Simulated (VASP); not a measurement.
A convergence study with VASP on TaC (rock salt): a few settings are varied, all else stays as given below, so the limit is that of these other settings. The cell's lengths are 1 % over those of the tabulated start and one atom is moved, so it is off equilibrium.

```xyz
2
Lattice="0.0000 2.2523 2.2523 2.2523 0.0000 2.2523 2.2523 2.2523 0.0000" Properties=species:S:1:pos:R:3 pbc="T T T"
Ta     0.0000     0.0000     0.0000
C      2.3129     2.2523     2.2523
```

Calculation: LDA (Ceperley-Alder, Perdew-Zunger), VASP's LDA PAW potentials (set 64) (plane waves; VASP). The last row used: LREAL = Auto, 700 eV cut-off, 12×12×12 Γ-centred mesh, first-order Methfessel-Paxton smearing of 0.10 eV, potentials Ta_pv C.

Unless said otherwise, spin-orbit coupling is left out, though it shifts the bands of the heavy elements here.

```tsv
setting	E (eV/atom)	pressure (GPa)	plane waves
ENCUT = 400, LREAL = .FALSE., PREC = Normal	-12.1005	-18.16	432
ENCUT = 500, LREAL = .FALSE., PREC = Normal	-12.0968	-17.24	604
ENCUT = 600, LREAL = .FALSE., PREC = Normal	-12.0975	-17.35	778
ENCUT = 700, LREAL = .FALSE., PREC = Normal	-12.0988	-17.38	982
ENCUT = 400, LREAL = .FALSE., PREC = Accurate	-12.1002	-18.19	432
ENCUT = 500, LREAL = .FALSE., PREC = Accurate	-12.0968	-17.24	604
ENCUT = 600, LREAL = .FALSE., PREC = Accurate	-12.0975	-17.35	778
ENCUT = 700, LREAL = .FALSE., PREC = Accurate	-12.0988	-17.38	982
ENCUT = 400, LREAL = Auto, PREC = Normal	-12.1003	[?]	432
ENCUT = 500, LREAL = Auto, PREC = Normal	-12.0966	-17.32	604
ENCUT = 600, LREAL = Auto, PREC = Normal	-12.0977	-17.37	778
ENCUT = 700, LREAL = Auto, PREC = Normal	-12.0988	-17.37	982
ENCUT = 400, LREAL = Auto, PREC = Accurate	-12.1003	-18.14	432
ENCUT = 500, LREAL = Auto, PREC = Accurate	-12.0969	-17.21	604
ENCUT = 600, LREAL = Auto, PREC = Accurate	-12.0978	-17.35	778
ENCUT = 700, LREAL = Auto, PREC = Accurate	-12.0990	-17.33	982
```

**Question.** What belongs in the gaps?

**Answer.** 
- ENCUT = 400, LREAL = Auto, PREC = Normal, pressure (GPa): -18.11

Left out are rungs that failed or repeat a setting and relaxations that didn't move; long series are thinned to 24 rows.

The compound is TaC in the rock salt structure. The cell was not relaxed at this level, it is distorted from the ideal structure. The electron count is odd and the run is not spin-polarised, which forces a metal.
